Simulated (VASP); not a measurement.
Crystal: Se3S.

```
CELL_PARAMETERS angstrom
0.00000 3.84377 3.84377
3.84377 0.00000 3.84377
3.84377 3.84377 0.00000
ATOMIC_POSITIONS crystal
Se 0.50000 0.50000 0.50000
Se 0.25000 0.25000 0.25000
Se 0.75000 0.75000 0.75000
S 0.00000 0.00000 0.00000
```

The cell was built by a generator and needn't be a form met in nature.

```yaml
Program: VASP 6.6.1
Task: relaxation of cell and atoms
Functional: PBE
Potentials_or_basis: VASP PAW PBE potentials, release 64 (Se, S)
Cutoff: 600 eV
k_mesh: 4 × 4 × 4
Occupations: gaussian, width 0.1 eV
Spin: no spin polarisation
```

At the start: pressure -11.1 GPa; volume 28.39 Å³/atom.

How do energy, volume and symmetry change on relaxing?

Over 4 steps the energy falls by 484.4 meV/atom and the volume is 18.98 Å³/atom (-33.2 %); space group Fm-3m (No. 225, to 0.05 Å).

The path:
| step | energy change (eV) | largest force (eV/Å) | pressure (GPa) | volume (Å³) |
| --- | --- | --- | --- | --- |
| 1 | 0.0000 | 0.0000 | -11.11 | 113.58 |
| 2 | -1.7731 | 0.0000 | -5.83 | 84.19 |
| 3 | -1.9364 | 0.0000 | -0.67 | 76.77 |
| 4 | -1.9378 | 0.0000 | 0.15 | 75.92 |

Final structure:
```
Se S
1.0
     0.00000    3.36086    3.36086
     3.36086    0.00000    3.36086
     3.36086    3.36086    0.00000
Se S
3 1
Direct
  0.50000 0.50000 0.50000
  0.25000 0.25000 0.25000
  0.75000 0.75000 0.75000
  0.00000 0.00000 0.00000
```

Caveat: the volume moved by over 15 % at a fixed basis, so the end points are rough.

Cost: the PBE cell relaxation behind this (4 atoms in its input) took 2.3 min (wall time) on one MPI rank of Intel Xeon Platinum 8259CL (Skylake/Cascade Lake). Command: `mpirun -np 1 vasp_std > vasp.out`. The host was shared with other jobs, which can slow a run.
